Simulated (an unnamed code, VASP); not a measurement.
# IrPd2 (Pd-Ir-Pd stack, (111) layers) in two plane-wave programs, part 2 of 2

One calculation is typed for both programs; each brings its own data sets. How far apart do they land? The cell is taken from a series of runs on this material, whose earlier steps may have relaxed, scaled, displaced or heated it; both programs get it as it stands.

VASP 6.6.1 and the unnamed code.

So far: The starting structure; the unnamed code: zone-centre phonons, PBE.

## (3) VASP: zone-centre phonons, PBE

Level of this step: PBE; plane waves and PAW (Pd, Ir) (VASP).

The same cell, functional, mesh and smearing now go to VASP, with its own data sets.

Lines of VASP's logs that name or quote its potential files are left out.

INCAR

```
SYSTEM = IrPd2
PREC = Accurate
ENCUT = 500
EDIFF = 1E-08
NELM = 120
ISMEAR = 1
SIGMA = 0.2
LREAL = .FALSE.
ALGO = Normal
GGA = PE
NBANDS = 20
LASPH = .TRUE.
LORBIT = 11
LWAVE = .FALSE.
LCHARG = .FALSE.
ISIF = 2
IBRION = 8
GGA_COMPAT = .FALSE.
NELMDL = -8
KPAR = 2
```

POSCAR

```
IrPd2
1.0
    2.7230338050      0.0000028950      0.0000000000
   -1.3615194096      2.3582150030      0.0000000000
    0.0000000000      0.0000000000     32.6681001532
Pd Ir
2 1
Direct
    1.0000000000      0.0000000000      0.1671939550
    0.6666666666      0.3333333334      0.3052562312
    0.3333333333      0.6666666667      0.2362250931
```

KPOINTS

```
Automatic mesh
0
Gamma
6 6 1
0 0 0
```

Potentials, in the order of the species: Pd and Ir (PBE family, release 64).

Command:

```bash
mpirun -np 2 vasp_std
```

Numbers of over 12 decimals in the logs are rounded to 6 here.

Log:

```text
[banner, memory and clock lines left out]
running    2 mpi-ranks, on    1 nodes
 distrk:  each k-point on    1 cores,    2 groups
 distr:  one band on    1 cores,    1 groups

 POSCAR found type information on POSCAR PdIr
 POSCAR found :  2 types and       3 ions
 LDA part: xc-table for (Slater+PW92), standard interpolation
 POSCAR, INCAR and KPOINTS ok, starting setup
 FFT: planning ... GRIDC
 FFT: planning ... GRID_SOFT
 FFT: planning ... GRID
 WAVECAR not read
 entering main loop
       N       E                     dE             d eps       ncg     rms          rms(c)
DAV:   1     0.213405958722E+03    0.21341E+03   -0.10685E+04   280   0.108E+03
DAV:   2    -0.722547388340E+01   -0.22063E+03   -0.21011E+03   376   0.269E+02
DAV:   3    -0.188186910976E+02   -0.11593E+02   -0.10852E+02   340   0.641E+01
DAV:   4    -0.191703735859E+02   -0.35168E+00   -0.29458E+00   356   0.105E+01
DAV:   5    -0.191815992381E+02   -0.11226E-01   -0.11210E-01   356   0.176E+00
DAV:   6    -0.191820205256E+02   -0.42129E-03   -0.42130E-03   400   0.298E-01
DAV:   7    -0.191820371183E+02   -0.16593E-04   -0.16593E-04   380   0.371E-02
DAV:   8    -0.191820373744E+02   -0.25614E-06   -0.25598E-06   388   0.431E-03    0.162E+01
DAV:   9    -0.194083544828E+02   -0.22632E+00   -0.99043E+00   396   0.334E+01    0.144E+01
DAV:  10    -0.194084021283E+02   -0.47645E-04   -0.19691E+01   376   0.455E+01    0.999E+00
DAV:  11    -0.180353597357E+02    0.13730E+01   -0.23864E+00   392   0.198E+01    0.342E+00
DAV:  12    -0.179349745950E+02    0.10039E+00   -0.31307E-01   332   0.518E+00    0.944E-01
DAV:  13    -0.179376818257E+02   -0.27072E-02   -0.27846E-02   312   0.158E+00    0.105E+00
DAV:  14    -0.179326389114E+02    0.50429E-02   -0.40649E-02   360   0.165E+00    0.537E-01
[...]
DAV:  25    -0.179308434982E+02   -0.27650E-05   -0.14533E-07   252   0.254E-03    0.231E-04
DAV:  26    -0.179308457683E+02   -0.22701E-05   -0.50570E-08   224   0.780E-04    0.185E-04
DAV:  27    -0.179308469761E+02   -0.12078E-05   -0.33321E-08   212   0.417E-04    0.186E-04
DAV:  28    -0.179308474320E+02   -0.45591E-06   -0.70709E-09   220   0.359E-04    0.242E-04
DAV:  29    -0.179308478722E+02   -0.44018E-06   -0.62643E-09   204   0.310E-04    0.100E-04
DAV:  30    -0.179308479263E+02   -0.54166E-07   -0.34515E-10   192   0.984E-05    0.359E-05
DAV:  31    -0.179308479905E+02   -0.64201E-07   -0.51877E-10   184   0.826E-05    0.414E-05
DAV:  32    -0.179308479971E+02   -0.66120E-08   -0.32212E-11   180   0.558E-05
   1 F= -.17930848E+02 E0= -.17932555E+02  d E =0.511982E-02
 Linear response reoptimize wavefunctions to high precision
DAV:   1    -0.179308480021E+02   -0.49927E-08    0.10218E-12   164   0.258E-05
DAV:   2    -0.179308480021E+02   -0.36380E-11    0.27743E-11   184   0.126E-05
 Linear response DOF=           4
 Linear response progress:
  Degree of freedom:   1/  4
       N       E                     dE             d eps       ncg     rms          rms(c)
RMM:   1    -0.240084640384E+00   -0.24008E+00   -0.23243E-01  1284   0.335E+00
RMM:   2    -0.239577807738E+00    0.50683E-03   -0.40005E-03  1202   0.556E-01    0.988E-02
RMM:   3    -0.239254924572E+00    0.32288E-03   -0.15027E-04  1198   0.104E-01    0.567E-02
RMM:   4    -0.238916638954E+00    0.33829E-03   -0.26348E-04  1206   0.933E-02    0.129E-02
RMM:   5    -0.238884205796E+00    0.32433E-04   -0.36951E-06  1272   0.187E-02    0.133E-02
RMM:   6    -0.238875289451E+00    0.89163E-05   -0.19090E-06  1246   0.936E-03    0.202E-02
RMM:   7    -0.238837126172E+00    0.38163E-04   -0.34997E-06  1310   0.119E-02    0.293E-02
RMM:   8    -0.238789340208E+00    0.47786E-04   -0.25701E-06  1274   0.113E-02    0.977E-04
RMM:   9    -0.238789678719E+00   -0.33851E-06   -0.10060E-07  1281   0.212E-03    0.491E-04
RMM:  10    -0.238788925757E+00    0.75296E-06   -0.67400E-09  1307   0.407E-04    0.397E-04
RMM:  11    -0.238787848884E+00    0.10769E-05   -0.55489E-09  1314   0.187E-04    0.167E-04
RMM:  12    -0.238787487252E+00    0.36163E-06   -0.74309E-09  1307   0.827E-05    0.281E-05
RMM:  13    -0.238787441901E+00    0.45350E-07   -0.26567E-09  1336   0.195E-05    0.722E-06
RMM:  14    -0.238787421753E+00    0.20149E-07   -0.18958E-09  1321   0.716E-06    0.393E-06
RMM:  15    -0.238787417848E+00    0.39049E-08   -0.46573E-10  1199   0.331E-06    0.181E-06
 first order change of Fermi-energy   0.64718E-03
 force on displaced ion       1 direction 1 :  -1.515   0.001   0.001
 Linear response progress:
  Degree of freedom:   2/  4
       N       E                     dE             d eps       ncg     rms          rms(c)
RMM:   1    -0.311510172268E+00   -0.31151E+00   -0.25141E-01   469   0.354E+00
RMM:   2    -0.309813864403E+00    0.16963E-02   -0.62729E-03   420   0.632E-01    0.261E-01
RMM:   3    -0.319128258847E+00   -0.93144E-02   -0.35333E-03   445   0.385E-01    0.114E+00
RMM:   4    -0.310042381501E+00    0.90859E-02   -0.17810E-03   437   0.279E-01    0.224E-01
RMM:   5    -0.311677325022E+00   -0.16349E-02   -0.11070E-03   404   0.243E-01    0.515E-01
RMM:   6    -0.310391687996E+00    0.12856E-02   -0.56425E-04   408   0.173E-01    0.258E-02
RMM:   7    -0.310415385547E+00   -0.23698E-04   -0.34221E-05   442   0.373E-02    0.162E-02
RMM:   8    -0.310350036232E+00    0.65349E-04   -0.28258E-06   443   0.117E-02    0.911E-03
RMM:   9    -0.310300489181E+00    0.49547E-04   -0.11606E-06   454   0.726E-03    0.486E-03
RMM:  10    -0.310303652349E+00   -0.31632E-05   -0.14998E-07   458   0.252E-03    0.874E-04
RMM:  11    -0.310304230028E+00   -0.57768E-06   -0.18360E-08   416   0.880E-04    0.727E-04
RMM:  12    -0.310307032376E+00   -0.28023E-05   -0.21319E-08   474   0.619E-04    0.565E-04
RMM:  13    -0.310309334169E+00   -0.23018E-05   -0.20999E-08   448   0.358E-04    0.149E-04
RMM:  14    -0.310311654067E+00   -0.23199E-05   -0.33979E-08   489   0.345E-04    0.109E-04
RMM:  15    -0.310312732023E+00   -0.10780E-05   -0.80998E-09   493   0.159E-04    0.552E-05
RMM:  16    -0.310312819614E+00   -0.87591E-07    0.14657E-08   489   0.865E-05    0.227E-05
RMM:  17    -0.310312819386E+00    0.22755E-09   -0.60634E-09   496   0.728E-05    0.144E-05
 first order change of Fermi-energy   0.82437E-01
 force on displaced ion       1 direction 3 :   0.000  -0.000  -5.690
 Linear response progress:
  Degree of freedom:   3/  4
       N       E                     dE             d eps       ncg     rms          rms(c)
RMM:   1    -0.170713581420E+00   -0.17071E+00   -0.14265E-01   932   0.241E+00
RMM:   2    -0.168873130669E+00    0.18405E-02   -0.55642E-03   728   0.526E-01    0.131E-01
RMM:   3    -0.167923448435E+00    0.94968E-03   -0.43380E-04   768   0.137E-01    0.736E-02
RMM:   4    -0.167304347191E+00    0.61910E-03   -0.80645E-04   799   0.149E-01    0.170E-02
RMM:   5    -0.167299753803E+00    0.45934E-05   -0.19933E-05   817   0.322E-02    0.167E-02
RMM:   6    -0.167289246374E+00    0.10507E-04   -0.17002E-06   801   0.941E-03    0.130E-02
RMM:   7    -0.167192889299E+00    0.96357E-04   -0.39217E-06   787   0.128E-02    0.142E-03
RMM:   8    -0.167184492395E+00    0.83969E-05   -0.32532E-07   826   0.361E-03    0.954E-04
RMM:   9    -0.167190008387E+00   -0.55160E-05   -0.21788E-08   823   0.974E-04    0.337E-04
RMM:  10    -0.167193692048E+00   -0.36837E-05   -0.10803E-08   808   0.601E-04    0.190E-04
RMM:  11    -0.167192594576E+00    0.10975E-05    0.33283E-09   810   0.228E-04    0.626E-05
RMM:  12    -0.167192098317E+00    0.49626E-06    0.55289E-09   838   0.962E-05    0.806E-06
RMM:  13    -0.167192023728E+00    0.74588E-07    0.59157E-09   858   0.213E-05    0.461E-06
RMM:  14    -0.167192036245E+00   -0.12517E-07    0.13193E-09   774   0.483E-06    0.313E-06
RMM:  15    -0.167192051293E+00   -0.15049E-07    0.20257E-10   725   0.335E-06    0.135E-06
RMM:  16    -0.167192065075E+00   -0.13781E-07    0.52567E-10   703   0.289E-06    0.171E-07
RMM:  17    -0.167192064194E+00    0.88043E-09    0.12265E-10   354   0.146E-06    0.979E-08
 first order change of Fermi-energy   0.77719E-03
 force on displaced ion       3 direction 1 :  -3.195  -0.000   0.000
 Linear response progress:
  Degree of freedom:   4/  4
       N       E                     dE             d eps       ncg     rms          rms(c)
RMM:   1    -0.261018166556E+00   -0.26102E+00   -0.11281E-01   547   0.258E+00
RMM:   2    -0.258841818049E+00    0.21763E-02   -0.60528E-03   382   0.606E-01    0.251E-01
RMM:   3    -0.261878149230E+00   -0.30363E-02   -0.16093E-03   444   0.237E-01    0.712E-01
RMM:   4    -0.259569771990E+00    0.23084E-02   -0.18230E-04   438   0.743E-02    0.446E-01
RMM:   5    -0.258698700703E+00    0.87107E-03   -0.47249E-04   478   0.126E-01    0.108E-01
RMM:   6    -0.258680679250E+00    0.18021E-04   -0.84645E-05   438   0.616E-02    0.885E-02
RMM:   7    -0.258669793220E+00    0.10886E-04   -0.26078E-05   431   0.366E-02    0.264E-02
RMM:   8    -0.258640854010E+00    0.28939E-04   -0.50773E-06   414   0.148E-02    0.626E-03
RMM:   9    -0.258626850509E+00    0.14004E-04   -0.52587E-07   448   0.438E-03    0.179E-03
RMM:  10    -0.258621946215E+00    0.49043E-05   -0.46122E-08   450   0.122E-03    0.807E-04
RMM:  11    -0.258620143926E+00    0.18023E-05   -0.48785E-08   462   0.503E-04    0.223E-04
RMM:  12    -0.258620034489E+00    0.10944E-06    0.14549E-08   463   0.258E-04    0.104E-04
RMM:  13    -0.258620052707E+00   -0.18218E-07    0.49704E-08   477   0.201E-04    0.976E-05
RMM:  14    -0.258620172930E+00   -0.12022E-06    0.39582E-08   490   0.226E-04    0.920E-05
RMM:  15    -0.258620105170E+00    0.67760E-07    0.24619E-08   484   0.879E-05    0.386E-05
RMM:  16    -0.258619998131E+00    0.10704E-06   -0.44522E-08   491   0.882E-05    0.103E-05
RMM:  17    -0.258620016875E+00   -0.18744E-07   -0.95429E-08   490   0.388E-05    0.670E-06
RMM:  18    -0.258620044955E+00   -0.28080E-07   -0.34462E-08   484   0.295E-05    0.616E-06
RMM:  19    -0.258620051330E+00   -0.63748E-08   -0.20290E-08   432   0.100E-05    0.186E-06
 first order change of Fermi-energy   0.13206E-01
 force on displaced ion       3 direction 3 :  -0.000  -0.000 -10.837
 Linear response finished
```

From OUTCAR (step 3):

```text
ion  position               nearest neighbor table
   1  0.000  0.000  0.167-   3 2.75   3 2.75   3 2.75
   2  0.667  0.333  0.305-   3 2.75   3 2.75   3 2.75
   3  0.333  0.667  0.236-   2 2.75   1 2.75   2 2.75   1 2.75   2 2.75   1 2.75

  LATTYP: Found a hexagonal cell.
 ALAT       =     2.7230338050
 C/A-ratio  =    11.9969499068

 Subroutine GETGRP returns: Found 12 space group operations
 (whereof  6 operations were pure point group operations)

The static configuration has the point symmetry C_3v.
 The point group associated with its full space group is D_3d.

 Found      7 irreducible k-points:

   k-points           NKPTS =      7   k-points in BZ     NKDIM =      7   number of bands    NBANDS=     20

   dimension x,y,z NGX =    20 NGY =   20 NGZ =  240
   dimension x,y,z NGXF=    40 NGYF=   40 NGZF=  480

   ENCUT  =  500.0 eV  36.75 Ry    6.06 a.u.   4.96  4.96 59.56*2*pi/ulx,y,z

   NELECT =      29.0000    total number of electrons

 k-points in reciprocal lattice and weights: Automatic mesh
   0.00000000  0.00000000  0.00000000       0.028
   0.16666667 -0.00000000  0.00000000       0.167
   0.33333333  0.00000000  0.00000000       0.167
   0.50000000  0.00000000  0.00000000       0.083
   0.16666667  0.16666667  0.00000000       0.167
   0.33333333  0.16666667  0.00000000       0.333
   0.33333333  0.33333333  0.00000000       0.056

 average (electrostatic) potential at core
       1 -82.2266       2 -82.2266       3 -60.6279

  Total        0.0826884      0.0826884     -0.1403378      0.0000000      0.0000000      0.0000000
  in kB        0.6315306      0.6315306     -1.0718269      0.0000000      0.0000000      0.0000000
  external PRESSURE =       0.0637448 kB  Pullay stress =       0.0000000 kB

  energy-cutoff  :      500.00
  volume of cell :      209.78
      direct lattice vectors                 reciprocal lattice vectors
     2.723033805  0.000002895  0.000000000     0.367237228  0.212025033  0.000000000
    -1.361519410  2.358215003  0.000000000    -0.000000451  0.424049285  0.000000000
     0.000000000  0.000000000 32.668100153     0.000000000  0.000000000  0.030610902

 POSITION                                       TOTAL-FORCE (eV/Angst)
 -----------------------------------------------------------------------------------
      0.00000      0.00000      5.46191        -0.000000      0.000000      0.026259
      1.36152      0.78607      9.97214         0.000000     -0.000000     -0.026259
     -0.00000      1.57214      7.71703         0.000000      0.000000      0.000000
 -----------------------------------------------------------------------------------
    total drift:                                0.000000     -0.000000     -0.000027

 Eigenvectors and eigenvalues of the dynamical matrix
 ----------------------------------------------------

   1 f  =    5.114421 THz    32.134852 2PiTHz  170.598706 cm-1    21.151534 meV
             X         Y         Z           dx          dy          dz
      0.000000  0.000000  5.461909     0.000000    0.000000    0.486420
      1.361516  0.786074  9.972141     0.000000    0.000000    0.486420
     -0.000002  1.572144  7.717025    -0.000000   -0.000000   -0.725804

   2 f  =    3.709212 THz    23.305669 2PiTHz  123.726006 cm-1    15.340063 meV
             X         Y         Z           dx          dy          dz
      0.000000  0.000000  5.461909    -0.000000   -0.000000    0.707107
      1.361516  0.786074  9.972141    -0.000000   -0.000000   -0.707107
     -0.000002  1.572144  7.717025     0.000000   -0.000000   -0.000000

   3 f  =    2.778619 THz    17.458577 2PiTHz   92.684749 cm-1    11.491439 meV
             X         Y         Z           dx          dy          dz
      0.000000  0.000000  5.461909    -0.319025   -0.367662    0.000000
      1.361516  0.786074  9.972141    -0.319025   -0.367662   -0.000000
     -0.000002  1.572144  7.717025     0.475365    0.547835   -0.000000

   4 f  =    2.778619 THz    17.458577 2PiTHz   92.684749 cm-1    11.491439 meV
             X         Y         Z           dx          dy          dz
      0.000000  0.000000  5.461909    -0.367662    0.319025    0.000000
      1.361516  0.786074  9.972141    -0.367662    0.319025   -0.000000
     -0.000002  1.572144  7.717025     0.547835   -0.475365    0.000000

   5 f  =    1.816929 THz    11.416101 2PiTHz   60.606223 cm-1     7.514211 meV
             X         Y         Z           dx          dy          dz
      0.000000  0.000000  5.461909     0.463424    0.534077   -0.000000
      1.361516  0.786074  9.972141    -0.463424   -0.534077    0.000000
     -0.000002  1.572144  7.717025    -0.000000    0.000000   -0.000000

   6 f  =    1.816929 THz    11.416101 2PiTHz   60.606223 cm-1     7.514211 meV
             X         Y         Z           dx          dy          dz
      0.000000  0.000000  5.461909     0.534077   -0.463424    0.000000
      1.361516  0.786074  9.972141    -0.534077    0.463424   -0.000000
     -0.000002  1.572144  7.717025     0.000000    0.000000   -0.000000

   7 f/i=    0.001787 THz     0.011230 2PiTHz    0.059616 cm-1     0.007391 meV
             X         Y         Z           dx          dy          dz
      0.000000  0.000000  5.461909    -0.420776    0.293250   -0.000000
      1.361516  0.786074  9.972141    -0.420776    0.293250   -0.000000
     -0.000002  1.572144  7.717025    -0.564780    0.393609   -0.000000

   8 f/i=    0.001787 THz     0.011230 2PiTHz    0.059616 cm-1     0.007391 meV
             X         Y         Z           dx          dy          dz
      0.000000  0.000000  5.461909     0.293250    0.420776   -0.000000
      1.361516  0.786074  9.972141     0.293250    0.420776   -0.000000
     -0.000002  1.572144  7.717025     0.393609    0.564780   -0.000000

   9 f/i=    0.006854 THz     0.043067 2PiTHz    0.228637 cm-1     0.028347 meV
             X         Y         Z           dx          dy          dz
      0.000000  0.000000  5.461909     0.000000   -0.000000   -0.513221
      1.361516  0.786074  9.972141     0.000000   -0.000000   -0.513221
     -0.000002  1.572144  7.717025     0.000000   -0.000000   -0.687902

 ELASTIC MODULI CONTR FROM IONIC RELAXATION (kBar)
 Direction    XX          YY          ZZ          XY          YZ          ZX
 --------------------------------------------------------------------------------
 XX        -182.2504   -147.6493   -277.4449     -0.0000     39.1392     -0.0001
 YY        -147.6493   -182.2504   -277.4449     -0.0000    -39.1392      0.0001
 ZZ        -277.4449   -277.4449   -466.6610     -0.0000      0.0000     -0.0000
 XY          -0.0000     -0.0000     -0.0000    -17.3005      0.0001     24.5993
 YZ          39.1392    -39.1392      0.0000      0.0001    -88.5453     -0.0000
 ZX          -0.0001      0.0001     -0.0000     24.5993     -0.0000    -34.9772
 --------------------------------------------------------------------------------
```

## (4) Differences

Known differences besides the potentials themselves: the unnamed code cuts the interaction across the vacuum, VASP repeats the sheet without a dipole correction; VASP's run holds the zone centre alone; the data sets hold 53 valence electrons in the unnamed code (on its PAW soft_1 files) and 29 in VASP; the cutoff is 420 eV in the unnamed code and 500 eV in VASP. Total energies have different zeros and are not compared.

Both answers:

```csv
quantity,unnamed code,VASP,difference
optical mode 1 to 2 (cm⁻¹),61.0,60.6,+0.65 %
optical mode 3 to 4 (cm⁻¹),93.0,92.7,+0.29 %
optical mode 5 (cm⁻¹),123.2,123.7,-0.40 %
optical mode 6 (cm⁻¹),170.8,170.6,+0.15 %
```

Modes are paired by rising frequency, not by their patterns, so a pair may set unlike modes beside each other; they are those without the splitting of longitudinal modes. Where the cell holds vacuum, a pressure given here is an average over it and none of the material.

## (5) Results

```json
{
 "r.m.s. difference of the optical zone-centre modes, each program's sorted by frequency (zone-centre phonons, PBE)": "0.36 cm⁻¹",
 "difference in optical mode 1 to 2 (zone-centre phonons, PBE)": "+0.6 %"
}
```

**Reading.** The r.m.s. difference of the optical zone-centre modes, each program's sorted by frequency is 0.36 cm⁻¹ (zone-centre phonons, PBE). The data sets hold unlike numbers of valence electrons (53 in the unnamed code and 29 in VASP), so part of the differences may come from the potentials. Among the rows given in per cent, the largest difference of the zone-centre phonons, PBE pair is in optical mode 1 to 2, +0.6 %. Such differences can come from data sets, numerical settings and the points named under the comparisons, not from the functional's error against experiment.

[Lines on the potential files, build, host, timing and source positions are cut from VASP's logs without a mark.]

[Logs are printed without paths, hosts, clocks, repeated set-up lines and the standing remarks that a program may print on its own settings, such as how far it seeks lower states.]

[Hosts, paths, dates, database ids (printed as entryN), source tags and the programs' standing remarks are cut or masked in the printed files.]

[VASP runs that did not converge can be left out without a line of their own.]
